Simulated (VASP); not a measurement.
# SnBi3O3 (Pm-3m) in VASP: a series of runs

Runs on SnBi3O3. Level: PBE. Tasks: single point, relaxation of cell and atoms.

All numbers are computed with VASP 6.6.1; they aren't measurements. Logs are shortened: lines on timing, memory, paths and dates and some standing lists are left out, and cuts for length are marked.

## (1) The cell of the first run

Symmetry: Pm-3m, No. 221, cubic system. The conventional cell has a = 5.496 Å, b = 5.496 Å, c = 5.496 Å, α = 90.00°, β = 90.00°, γ = 90.00°. Sn (site symmetry m-3m) has 6 Bi at 2.75 Å as nearest neighbours. Bi (site symmetry 4/mmm) is surrounded by 2 Sn at 2.75 Å and 4 O at 2.75 Å. O (site symmetry 4/mmm) is surrounded by 4 Bi at 2.75 Å.

The cell was built by a generator and needn't be a form met in nature.

## (2) Single point, PBE (species swapped into the Ca3PCl3 type (Pm-3m, No. 221))

INCAR reads:

```
PREC = Accurate ; ENCUT = 520
EDIFF = 1E-6 ; ISMEAR = 0
SIGMA = 0.1 ; LREAL = F
LASPH = T ; NELM = 60
ALGO = Normal ; ISIF = 2
LWAVE = F ; LCHARG = T
GGA = PE ; LELF = T
LVHAR = T ; NBANDS = 48
```

KPOINTS reads:

```
regular mesh
0
Gamma
  4 4 4
```

POSCAR reads:

```
SnBi3O3
1.0
    5.4956787850      0.0000000000      0.0000000000
    0.0000000000      5.4956787850      0.0000000000
    0.0000000000      0.0000000000      5.4956787850
Sn Bi O
1 3 3
Direct
    0.0000000000      0.0000000000      0.0000000000
    0.0000000000      0.5000000000      0.0000000000
    0.0000000000      0.0000000000      0.5000000000
    0.5000000000      0.0000000000      0.0000000000
    0.5000000000      0.5000000000      0.0000000000
    0.0000000000      0.5000000000      0.5000000000
    0.5000000000      0.0000000000      0.5000000000
```

Potentials or basis: VASP PAW PBE potentials, release 64 (Sn_d, Bi_d, O).

On the command line:

```console
$ cat potpaw_PBE.64/Sn_d/POTCAR potpaw_PBE.64/Bi_d/POTCAR potpaw_PBE.64/O/POTCAR > POTCAR
$ mpirun -np 1 vasp_std > vasp.out
```

OUTCAR:

```text
PREC = Accurate
   ENCUT = 520
   EDIFF = 1E-6
   ISMEAR = 0
   LREAL = F
   LASPH = T
   NELM = 60
   ISIF = 2
   GGA = PE

 ion  position               nearest neighbor table
   1  0.000  0.000  0.000-   2 2.75   3 2.75   4 2.75   3 2.75   2 2.75   4 2.75
   2  0.000  0.500  0.000-   1 2.75   5 2.75   6 2.75   6 2.75   1 2.75   5 2.75   3 3.89   4 3.89
                             3 3.89   4 3.89   3 3.89   4 3.89   3 3.89   4 3.89
   3  0.000  0.000  0.500-   1 2.75   6 2.75   7 2.75   1 2.75   6 2.75   7 2.75   2 3.89   4 3.89
                             2 3.89   4 3.89   2 3.89   4 3.89   2 3.89   4 3.89
   4  0.500  0.000  0.000-   1 2.75   5 2.75   7 2.75   7 2.75   5 2.75   1 2.75   2 3.89   2 3.89
                             3 3.89   3 3.89   2 3.89   3 3.89   3 3.89   2 3.89
   5  0.500  0.500  0.000-   2 2.75   4 2.75   4 2.75   2 2.75
   6  0.000  0.500  0.500-   2 2.75   3 2.75   2 2.75   3 2.75
   7  0.500  0.000  0.500-   3 2.75   4 2.75   4 2.75   3 2.75

  LATTYP: Found a simple cubic cell.
 ALAT       =     5.4956787850

  Lattice vectors:

 A1 = (   5.4956787850,   0.0000000000,   0.0000000000)
 A2 = (   0.0000000000,   5.4956787850,   0.0000000000)
 A3 = (   0.0000000000,   0.0000000000,   5.4956787850)

Analysis of symmetry for initial positions (statically):
=====================================================================
 Subroutine PRICEL returns:
 Original cell was already a primitive cell.

 Routine SETGRP: Setting up the symmetry group for a
 simple cubic supercell.

 Subroutine GETGRP returns: Found 48 space group operations
 (whereof 48 operations were pure point group operations)
 out of a pool of 48 trial point group operations.

The static configuration has the point symmetry O_h .

Analysis of symmetry for dynamics (positions and initial velocities):
=====================================================================
 Subroutine PRICEL returns:
 Original cell was already a primitive cell.

 Routine SETGRP: Setting up the symmetry group for a
 simple cubic supercell.

 Subroutine GETGRP returns: Found 48 space group operations
 (whereof 48 operations were pure point group operations)
 out of a pool of 48 trial point group operations.

The dynamic configuration has the point symmetry O_h .

 Subroutine INISYM returns: Found 48 space group operations
 (whereof 48 operations are pure point group operations),
 and found     1 'primitive' translations

----------------------------------------------------------------------------------------

                                     Primitive cell

  volume of cell :     165.9832

  direct lattice vectors                    reciprocal lattice vectors
     5.495678785  0.000000000  0.000000000     0.181961144  0.000000000  0.000000000
     0.000000000  5.495678785  0.000000000     0.000000000  0.181961144  0.000000000
     0.000000000  0.000000000  5.495678785     0.000000000  0.000000000  0.181961144

  length of vectors
     5.495678785  5.495678785  5.495678785     0.181961144  0.181961144  0.181961144

  position of ions in fractional coordinates (direct lattice)
     0.000000000  0.000000000  0.000000000
     0.000000000  0.500000000  0.000000000
     0.000000000  0.000000000  0.500000000
     0.500000000  0.000000000  0.000000000
     0.500000000  0.500000000  0.000000000
     0.000000000  0.500000000  0.500000000
     0.500000000  0.000000000  0.500000000

  ion indices of the primitive-cell ions
   primitive index   ion index
                 1           1
                 2           2
                 3           3
                 4           4
                 5           5
                 6           6
                 7           7

----------------------------------------------------------------------------------------

 KPOINTS: regular mesh

Automatic generation of k-mesh.
 Grid dimensions read from file:
 generate k-points for:    4    4    4

 Generating k-lattice:

  Cartesian coordinates                     Fractional coordinates (reciprocal lattice)
     0.045490286  0.000000000  0.000000000     0.250000000  0.000000000  0.000000000
     0.000000000  0.045490286  0.000000000     0.000000000  0.250000000  0.000000000
     0.000000000  0.000000000  0.045490286     0.000000000  0.000000000  0.250000000

  Length of vectors
     0.045490286  0.045490286  0.045490286

  Shift w.r.t. Gamma in fractional coordinates (k-lattice)
     0.000000000  0.000000000  0.000000000

 Subroutine IBZKPT returns following result:
 ===========================================

 Found     10 irreducible k-points:

 Following reciprocal coordinates:
            Coordinates               Weight
  0.000000  0.000000  0.000000      1.000000
  0.250000  0.000000  0.000000      6.000000
  0.500000  0.000000  0.000000      3.000000
  0.250000  0.250000  0.000000     12.000000
  0.500000  0.250000  0.000000     12.000000
  0.500000  0.500000  0.000000      3.000000
  0.250000  0.250000  0.250000      8.000000
  0.500000  0.250000  0.250000     12.000000
  0.500000  0.500000  0.250000      6.000000
  0.500000  0.500000  0.500000      1.000000
   k-points           NKPTS =     10   k-points in BZ     NKDIM =     10   number of bands    NBANDS=     48
   number of dos      NEDOS =    301   number of ions     NIONS =      7
   total plane-waves  NPLWV =  74088
   dimension x,y,z NGX =    42 NGY =   42 NGZ =   42
   dimension x,y,z NGXF=    84 NGYF=   84 NGZF=   84
   ions per type =               1   3   3
   NGX,Y,Z   is equivalent  to a cutoff of  12.71, 12.71, 12.71 a.u.
   NGXF,Y,Z  is equivalent  to a cutoff of  25.41, 25.41, 25.41 a.u.
 SYSTEM =  unknown system
   PREC   = accura    normal or accurate (medium, high low for compatibility)
   ISTART =      0    job   : 0-new  1-cont  2-samecut
   ICHARG =      2    charge: 1-file 2-atom 10-const
   ISPIN  =      1    spin polarized calculation?
   LNONCOLLINEAR =      F non collinear calculations
   LSORBIT =      F    spin-orbit coupling
   LASPH  =      T    aspherical Exc in radial PAW
   ENCUT  =  520.0 eV  38.22 Ry    6.18 a.u.  10.22 10.22 10.22*2*pi/ulx,y,z
   NELM   =     60;   NELMIN=  2; NELMDL= -5     # of ELM steps
   EDIFF  = 0.1E-05   stopping-criterion for ELM
   LREAL  =      F    real-space projection
   EDIFFG = 0.1E-04   stopping-criterion for IOM
   NSW    =      0    number of steps for IOM
   IBRION =     -1    ionic relax: 0-MD 1-quasi-New 2-CG
   NFREE  =      0    steps in history (QN), initial steepest desc. (CG)
   ISIF   =      2    stress and relaxation
   ISYM   =      2    0-nonsym 1-usesym 2-fastsym
   POTIM  = 0.5000    time-step for ionic-motion
   TEBEG  =    0.0;   TEEND  =   0.0 temperature during run
   PSTRESS=    0.0 pullay stress
   NELECT =      77.0000    total number of electrons
   NUPDOWN=      -1.0000    fix difference up-down
   EMIN   =  10.00;   EMAX   =-10.00  energy-range for DOS
   EFERMI =   0.00;   METHOD = LEGACY
   ISMEAR =     0;   SIGMA  =   0.10  broadening in eV -4-tet -1-fermi 0-gaus
   EFERMI_NEDOS =   21; number of points for ismear=-14 and -15
   IALGO  =     38    algorithm
   IMIX   =      4    mixing-type and parameters
     AMIX     =   0.40;   BMIX     =  1.00
     AMIX_MAG =   1.60;   BMIX_MAG =  1.00
  volume/ion in A,a.u.               =      23.71       160.02
  Fermi-wavevector in a.u.,A,eV,Ry     =   1.267313  2.394873 21.852060  1.606081
  Thomas-Fermi vector in A             =   2.400467
   LORBIT       =      0    0 simple, 1 ext, 2 COOP (PROOUT), +10 PAW based schemes
   GGA     = PE    functional components
   LHFCALC =     F    Hartree Fock is set to
   AEXX    =    0.0000 exact exchange contribution
   IVDW    =     0    specifies the selected vdW correction
   LEPSILON=     F    determine dielectric tensor
   LRPA    =     F    only Hartree local field effects (RPA)
 non-spin polarized calculation
 Gauss-broadening in eV      SIGMA  =   0.10
  energy-cutoff  :      520.00
  volume of cell :      165.98
 maximum number of plane-waves:      4492
 NGX is ok and might be reduce to    42
   NGX = 21   NGY = 21   NGZ = 21

 number of electron      76.9999971 magnetization

 Free energy of the ion-electron system (eV)
  ---------------------------------------------------
  ext. energy  EPLUGINS =         0.00000000
  ---------------------------------------------------
  free energy    TOTEN  =       -28.94595165 eV

  energy without entropy =      -28.91833781  energy(sigma->0) =      -28.93214473

 E-fermi :   4.7724     XC(G=0):  -9.3958

 val. band max:        4.7096263166   @ k =   0.5000   0.5000   0.0000
 cond. band min:       4.7767423266   @ k =   0.5000   0.5000   0.2500
 fundamental gap:      0.0671160100
 Fermi energy:         4.7724131640

 k-point     1 :       0.0000    0.0000    0.0000
  band No.  band energies     occupation
      1     -18.8026      2.00000
      2     -18.8026      2.00000
      3     -18.6824      2.00000
      4     -18.6110      2.00000
      5     -18.6110      2.00000
      6     -18.6110      2.00000
[... 40 lines left out ...]
     47       9.8014      0.00000
     48       9.8014      0.00000

 k-point     2 :       0.2500    0.0000    0.0000
  band No.  band energies     occupation
      1     -18.8021      2.00000
      2     -18.7523      2.00000
      3     -18.6591      2.00000
      4     -18.6105      2.00000
      5     -18.5886      2.00000
      6     -18.5886      2.00000
[... 40 lines left out ...]
     47      11.2249      0.00000
     48      11.2249      0.00000

 k-point     3 :       0.5000    0.0000    0.0000
  band No.  band energies     occupation
      1     -18.8017      2.00000
      2     -18.7254      2.00000
      3     -18.6100      2.00000
      4     -18.6043      2.00000
      5     -18.5506      2.00000
      6     -18.5506      2.00000
[... 346 lines left out ...]
     47       8.3153      0.00000
     48      11.2156      0.00000

 k-point    10 :       0.5000    0.5000    0.5000
  band No.  band energies     occupation
      1     -18.6109      2.00000
      2     -18.6109      2.00000
      3     -18.6109      2.00000
      4     -18.5274      2.00000
      5     -18.5274      2.00000
      6     -18.5274      2.00000
[... 40 lines left out ...]
     47       7.1757      0.00000
     48       9.1757      0.00000

------------------------ aborting loop because EDIFF is reached ----------------------------------------

  FORCE on cell =-STRESS in cart. coord.  units (eV):
  Direction    XX          YY          ZZ          XY          YZ          ZX
  --------------------------------------------------------------------------------------
  -------------------------------------------------------------------------------------
  Total        0.1689421      0.1689421      0.1689421      0.0000000     -0.0000000      0.0000000
  in kB        1.6307393      1.6307393      1.6307393      0.0000000     -0.0000000      0.0000000
  external PRESSURE =       1.6307393 kB  Pullay stress =       0.0000000 kB

 VOLUME and BASIS-vectors are now :
 -----------------------------------------------------------------------------
  energy-cutoff  :      520.00
  volume of cell :      165.98
      direct lattice vectors                 reciprocal lattice vectors
     5.495678785  0.000000000  0.000000000     0.181961144  0.000000000  0.000000000
     0.000000000  5.495678785  0.000000000     0.000000000  0.181961144  0.000000000
     0.000000000  0.000000000  5.495678785     0.000000000  0.000000000  0.181961144

 POSITION                                       TOTAL-FORCE (eV/Angst)
 -----------------------------------------------------------------------------------
      0.00000      0.00000      0.00000         0.000000      0.000000      0.000000
      0.00000      2.74784      0.00000         0.000000      0.000000      0.000000
      0.00000      0.00000      2.74784         0.000000      0.000000      0.000000
      2.74784      0.00000      0.00000         0.000000      0.000000      0.000000
      2.74784      2.74784      0.00000         0.000000      0.000000      0.000000
      0.00000      2.74784      2.74784         0.000000      0.000000      0.000000
      2.74784      0.00000      2.74784         0.000000      0.000000      0.000000
 -----------------------------------------------------------------------------------
    total drift:                                0.000000      0.000000     -0.000000

  FREE ENERGIE OF THE ION-ELECTRON SYSTEM (eV)
  ---------------------------------------------------
  free  energy   TOTEN  =       -28.9459516538 eV

  energy  without entropy=      -28.9183378133  energy(sigma->0) =      -28.93214473
```

Run time: 91 s. Hardware: 1 thread of Intel Xeon Platinum 8488C (Sapphire Rapids), shared host; peak memory 0.29 GiB.

What came out:

```yaml
Free_energy: -28.9460 eV
Pressure: 0.2 GPa
Band_gap_on_the_k_mesh: none (metal or under the smearing width)
```

Levels at points of the mesh, in eV from the Fermi level:
```csv
k point,band 36,band 37,band 38,band 39,band 40,band 41
"(0.00, 0.00, 0.00)",-2.15,-0.85,-0.85,-0.85,3.42,3.42
"(0.50, 0.00, 0.00)",-1.19,-0.91,-0.91,0.08,1.20,2.80
"(0.50, 0.50, 0.00)",-0.98,-0.74,-0.13,-0.06,-0.06,1.02
"(0.50, 0.50, 0.50)",-0.96,-0.96,-0.64,-0.64,0.70,0.70
```

Caveat: spin-orbit coupling is left out, which moves the levels of the heavy elements; an odd number of electrons without spin polarisation forces a metal; a magnetic or distorted state may lie lower.

## (3) Relaxation of cell and atoms, PBE (species swapped into the Ca3PCl3 type (Pm-3m, No. 221))

INCAR reads:

```
ALGO = Fast
EDIFF = 1E-7
EDIFFG = -0.04
ENCUT = 600
GGA = PE
IBRION = 2
ISIF = 3
ISMEAR = 0
LASPH = T
LCHARG = F
LREAL = F
LWAVE = F
NELM = 80
NSW = 90
PREC = Accurate
SIGMA = 0.1
```

KPOINTS reads:

```
k-points
0
Gamma
  4 4 4
```

Edit POSCAR of step 2 so:

```diff
@@ -2,5 +2,5 @@
 1.0
-    5.4956787850      0.0000000000      0.0000000000
-    0.0000000000      5.4956787850      0.0000000000
-    0.0000000000      0.0000000000      5.4956787850
+    5.3503344700      0.0000000000      0.0000000000
+    0.0000000000      5.3503344700      0.0000000000
+    0.0000000000      0.0000000000      5.3503344700
 Sn Bi O
```

Potentials or basis: VASP PAW PBE potentials, release 64 (Sn_d, Bi_d, O).

On the command line:

```console
$ cat potpaw_PBE.64/Sn_d/POTCAR potpaw_PBE.64/Bi_d/POTCAR potpaw_PBE.64/O/POTCAR > POTCAR
$ mpirun -np 1 vasp_std > vasp.out
```

It took 8.7 min on 1 thread of Intel Xeon Platinum 8488C (Sapphire Rapids), shared host; peak memory 0.39 GiB.

Results (log left out):

* Free energy: -28.9399 eV
* Relaxed volume: 23.78 Å³/atom
* Relaxed cell: a = 5.501 Å, b = 5.501 Å, c = 5.501 Å, α = 90.00°, β = 90.00°, γ = 90.00°
* Space group after relaxing (to 0.05 Å): Pm-3m (No. 221)
* Energy gained by relaxing: 33.4 meV/atom
* Ionic steps: 3
* Pressure after relaxing: 0.0 GPa
* Band gap on the k mesh: none (metal or under the smearing width)

The path:
| step | energy change (eV) | largest force (eV/Å) | pressure (GPa) | volume (Å³) |
| --- | --- | --- | --- | --- |
| 1 | 0.0000 | 0.0000 | 6.01 | 153.16 |
| 2 | -0.1992 | 0.0000 | -1.88 | 172.09 |
| 3 | -0.2335 | 0.0000 | -0.01 | 166.45 |

Final structure:
```
Sn Bi O
1.0
     5.50086    0.00000    0.00000
     0.00000    5.50086    0.00000
     0.00000    0.00000    5.50086
Sn Bi O
1 3 3
Direct
  0.00000 0.00000 0.00000
  0.00000 0.50000 0.00000
  0.00000 0.00000 0.50000
  0.50000 0.00000 0.00000
  0.50000 0.50000 0.00000
  0.00000 0.50000 0.50000
  0.50000 0.00000 0.50000
```

Levels at points of the mesh, in eV from the Fermi level:
```csv
k point,band 36,band 37,band 38,band 39,band 40,band 41
"(0.00, 0.00, 0.00)",-2.14,-0.84,-0.84,-0.84,3.41,3.41
"(0.50, 0.00, 0.00)",-1.18,-0.90,-0.90,0.08,1.19,2.80
"(0.50, 0.50, 0.00)",-0.97,-0.74,-0.13,-0.06,-0.06,1.02
"(0.50, 0.50, 0.50)",-0.95,-0.95,-0.63,-0.63,0.70,0.70
```

Caveat: spin-orbit coupling is left out, which moves the levels of the heavy elements; an odd number of electrons without spin polarisation forces a metal; a magnetic or distorted state may lie lower.
